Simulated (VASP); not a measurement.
All values below come from PBE GGA, VASP's PBE PAW potentials (set 64) (plane waves; VASP).

VASP input:

POSCAR:
```
RbBr(100) slab
1.0
  4.9667633738   0.0000000000   0.0000000000
  0.0000000000   4.9667633738   0.0000000000
  0.0000000000   0.0000000000  29.3399933203
Br Rb
4 4
Cartesian
  0.0000000000   2.4833816869   9.4019421795
  0.0000000000   2.4833816869  16.4260246004
  2.4833816869   0.0000000000  12.9139687199
  2.4833816869   0.0000000000  19.9380511408
  2.4833816869   0.0000000000   9.4019421795
  0.0000000000   2.4833816869  12.9139687199
  2.4833816869   0.0000000000  16.4260246004
  0.0000000000   2.4833816869  19.9380511408
```

INCAR:
```
# general
SYSTEM  = RbBr(100) slab
PREC    = Normal
ENCUT   = 400
LREAL   = F
LASPH   = T

# electronic loop
EDIFF   = 1E-5
NELM    = 100
NELMIN  = 4
ALGO    = Normal
LMAXMIX = 4

# smearing
ISMEAR  = 0
SIGMA   = 0.05

# functional
GGA     = PE

# ions
IBRION  = 2
NSW     = 50
ISIF    = 2
EDIFFG  = -0.03

# output
LWAVE   = T
LCHARG  = F

# other
LDIPOL  = T
IDIPOL  = 3
DIPOL   = 0.5 0.5 0.5
```

KPOINTS:
```
Automatic mesh
0
Gamma
4 4 1
0 0 0
```

POTCAR, in this order: Br Rb_sv (PBE.64 set). Program: vasp_std.

The run wrote:

OSZICAR:
```
       N       E                     dE             d eps       ncg     rms          rms(c)
DAV:   1     0.517766371021E+03    0.51777E+03   -0.20977E+04   520   0.103E+03
DAV:   2     0.549298325132E+02   -0.46284E+03   -0.45302E+03   638   0.242E+02
DAV:   3    -0.232475928600E+02   -0.78177E+02   -0.78000E+02   618   0.969E+01
DAV:   4    -0.254155884012E+02   -0.21680E+01   -0.21648E+01   528   0.213E+01
DAV:   5    -0.255340722977E+02   -0.11848E+00   -0.11845E+00   760   0.350E+00    0.511E+00
DAV:   6    -0.243679905640E+02    0.11661E+01   -0.21905E+00   528   0.400E+00    0.351E+00
DAV:   7    -0.241671335407E+02    0.20086E+00   -0.97776E-01   552   0.279E+00    0.188E+00
DAV:   8    -0.241753766329E+02   -0.82431E-02   -0.11389E-01   568   0.127E+00    0.306E-01
DAV:   9    -0.241713754675E+02    0.40012E-02   -0.26699E-02   560   0.481E-01    0.194E-01
DAV:  10    -0.241694381498E+02    0.19373E-02   -0.91113E-03   528   0.376E-01    0.790E-02
DAV:  11    -0.241698059668E+02   -0.36782E-03   -0.21818E-03   584   0.148E-01    0.587E-02
DAV:  12    -0.241715125411E+02   -0.17066E-02   -0.95349E-04   516   0.114E-01    0.343E-02
DAV:  13    -0.241722457662E+02   -0.73323E-03   -0.18299E-04   562   0.440E-02    0.188E-02
DAV:  14    -0.241731392685E+02   -0.89350E-03   -0.20838E-04   484   0.386E-02    0.976E-03
DAV:  15    -0.241738551201E+02   -0.71585E-03   -0.74287E-05   468   0.272E-02    0.565E-03
DAV:  16    -0.241741633130E+02   -0.30819E-03   -0.41746E-05   376   0.176E-02    0.318E-03
DAV:  17    -0.241742711917E+02   -0.10788E-03   -0.12770E-05   378   0.967E-03    0.160E-03
DAV:  18    -0.241742989197E+02   -0.27728E-04   -0.17231E-06   330   0.410E-03    0.128E-03
DAV:  19    -0.241743402752E+02   -0.41356E-04   -0.27572E-06   322   0.386E-03    0.770E-04
DAV:  20    -0.241743639383E+02   -0.23663E-04   -0.14548E-06   330   0.257E-03    0.720E-04
DAV:  21    -0.241743738103E+02   -0.98721E-05   -0.57100E-07   312   0.192E-03
   1 F= -.24174374E+02 E0= -.24174374E+02  d E =-.241744E+02
       N       E                     dE             d eps       ncg     rms          rms(c)
DAV:   1    -0.241747476054E+02   -0.38367E-03   -0.44472E-02   492   0.751E-01    0.478E-02
DAV:   2    -0.241748542077E+02   -0.10660E-03   -0.12039E-03   510   0.144E-01    0.197E-02
DAV:   3    -0.241748548485E+02   -0.64072E-06   -0.62137E-05   436   0.227E-02    0.131E-02
DAV:   4    -0.241748530123E+02    0.18361E-05   -0.65251E-06   294   0.122E-02
   2 F= -.24174853E+02 E0= -.24174853E+02  d E =-.479202E-03
       N       E                     dE             d eps       ncg     rms          rms(c)
DAV:   1    -0.241750105354E+02   -0.15569E-03   -0.39876E-01   486   0.225E+00    0.142E-01
DAV:   2    -0.241759652735E+02   -0.95474E-03   -0.10768E-02   528   0.432E-01    0.595E-02
DAV:   3    -0.241759831610E+02   -0.17887E-04   -0.59013E-04   654   0.685E-02    0.408E-02
DAV:   4    -0.241759671227E+02    0.16038E-04   -0.33634E-05   438   0.290E-02    0.243E-02
DAV:   5    -0.241759637148E+02    0.34079E-05   -0.36883E-05   406   0.306E-02
   3 F= -.24175964E+02 E0= -.24175964E+02  d E =-.158990E-02
       N       E                     dE             d eps       ncg     rms          rms(c)
DAV:   1    -0.241729883047E+02    0.29788E-02   -0.16033E+00   468   0.452E+00    0.290E-01
DAV:   2    -0.241768809426E+02   -0.38926E-02   -0.43537E-02   528   0.869E-01    0.118E-01
DAV:   3    -0.241769531183E+02   -0.72176E-04   -0.23669E-03   688   0.138E-01    0.805E-02
DAV:   4    -0.241768839122E+02    0.69206E-04   -0.14008E-04   528   0.581E-02    0.478E-02
DAV:   5    -0.241768753104E+02    0.86018E-05   -0.14018E-04   510   0.579E-02    0.152E-02
DAV:   6    -0.241769092586E+02   -0.33948E-04   -0.60372E-05   488   0.314E-02    0.938E-03
DAV:   7    -0.241769157615E+02   -0.65029E-05   -0.69992E-06   330   0.103E-02
   4 F= -.24176916E+02 E0= -.24176916E+02  d E =-.254195E-02
```

OUTCAR:
```
------------------------ aborting loop because EDIFF is reached ----------------------------------------
  FORCE on cell =-STRESS in cart. coord.  units (eV):
  Direction    XX          YY          ZZ          XY          YZ          ZX
  --------------------------------------------------------------------------------------
  Total       -0.7875418     -0.7875418     -0.2462681      0.0000000      0.0000000      0.0000000
  in kB       -1.7433204     -1.7433204     -0.5451447      0.0000000      0.0000000      0.0000000
  external PRESSURE =      -1.3439285 kB  Pullay stress =       0.0000000 kB
  volume of cell :      723.78
      direct lattice vectors                 reciprocal lattice vectors
     4.966763374  0.000000000  0.000000000     0.201338362  0.000000000  0.000000000
     0.000000000  4.966763374  0.000000000     0.000000000  0.201338362  0.000000000
     0.000000000  0.000000000 29.339993320     0.000000000  0.000000000  0.034083171
 POSITION                                       TOTAL-FORCE (eV/Angst)
 -----------------------------------------------------------------------------------
      4.96676      2.48338      9.38968        -0.000000      0.000000      0.004284
      4.96676      2.48338     16.43806        -0.000000     -0.000000     -0.013759
      2.48338      0.00000     12.90193        -0.000000      0.000000      0.013759
      2.48338      0.00000     19.95031        -0.000000      0.000000     -0.004284
      2.48338      0.00000      9.43130         0.000000     -0.000000      0.010519
      4.96676      2.48338     12.90709        -0.000000      0.000000     -0.015370
      2.48338      0.00000     16.43291         0.000000     -0.000000      0.015370
      4.96676      2.48338     19.90869        -0.000000      0.000000     -0.010519
 -----------------------------------------------------------------------------------
    total drift:                                0.000000     -0.000000      0.000000
  FREE ENERGIE OF THE ION-ELECTRON SYSTEM (eV)
  ---------------------------------------------------
  free  energy   TOTEN  =       -24.1769157615 eV

  energy  without entropy=      -24.1769157615  energy(sigma->0) =      -24.17691576

 reached required accuracy - stopping structural energy minimisation
```
(Selected blocks of OUTCAR.)

### CONTCAR
```
RbBr(100) slab
   1.00000000000000
     4.9667633738000001    0.0000000000000000    0.0000000000000000
     0.0000000000000000    4.9667633738000001    0.0000000000000000
     0.0000000000000000    0.0000000000000000   29.3399933202999996
  Br              Rb
     4     4
Direct
     1.0000000000000000    0.5000000000000000    0.3200301661014621
     1.0000000000000000    0.5000000000000000    0.5602611759994800
     0.5000000000000000    0.0000000000000000    0.4397388240005201
     0.5000000000000000    0.0000000000000000    0.6799698338985379
     0.5000000000000000    0.0000000000000000    0.3214485619656749
     1.0000000000000000    0.5000000000000000    0.4399143900463187
     0.5000000000000000    0.0000000000000000    0.5600856099536814
     1.0000000000000000    0.5000000000000000    0.6785514380343252
```

### OUTCAR
```
 val. band max:       -3.9394771033   @ k =   0.0000   0.0000   0.0000

 cond. band min:       0.2251976171   @ k =   0.0000   0.0000   0.0000


 Fermi energy:        -3.6260977850

 k-point     1 :       0.0000    0.0000    0.0000
  band No.  band energies     occupation
      1     -28.7955      2.00000
      2     -28.7955      2.00000
      3     -28.5911      2.00000
      4     -28.5872      2.00000
      5     -16.1605      2.00000
      6     -16.1405      2.00000
      7     -15.9285      2.00000
      8     -15.9273      2.00000
      9     -12.9547      2.00000
     10     -12.9439      2.00000
     11     -12.8628      2.00000
     12     -12.8628      2.00000
     13     -12.8626      2.00000
     14     -12.8626      2.00000
     15     -12.7154      2.00000
     16     -12.7048      2.00000
     17     -12.7048      2.00000
     18     -12.6788      2.00000
     19     -12.6788      2.00000
     20     -12.6592      2.00000
     21      -4.5423      2.00000
     22      -4.4362      2.00000
     23      -4.1706      2.00000
     24      -4.1706      2.00000
     25      -4.1440      2.00000
     26      -4.1031      2.00000
     27      -4.1031      2.00000
     28      -4.0263      2.00000
     29      -3.9460      2.00000
     30      -3.9460      2.00000
     31      -3.9395      2.00000
     32      -3.9395      2.00000
     33       0.2252      0.00000
     34       0.5784      0.00000
     35       1.1925      0.00000
     36       1.7437      0.00000
     37       1.8315      0.00000
     38       1.8878      0.00000

 k-point     2 :       0.2500    0.0000    0.0000
  band No.  band energies     occupation
      1     -28.7945      2.00000
      2     -28.7945      2.00000
      3     -28.5895      2.00000
      4     -28.5867      2.00000
      5     -16.1718      2.00000
      6     -16.1577      2.00000
      7     -15.9462      2.00000
      8     -15.9453      2.00000
      9     -12.9471      2.00000
     10     -12.9399      2.00000
...
```

The cell is a thin slab with vacuum, built from RbBr (rock salt): (100) face.
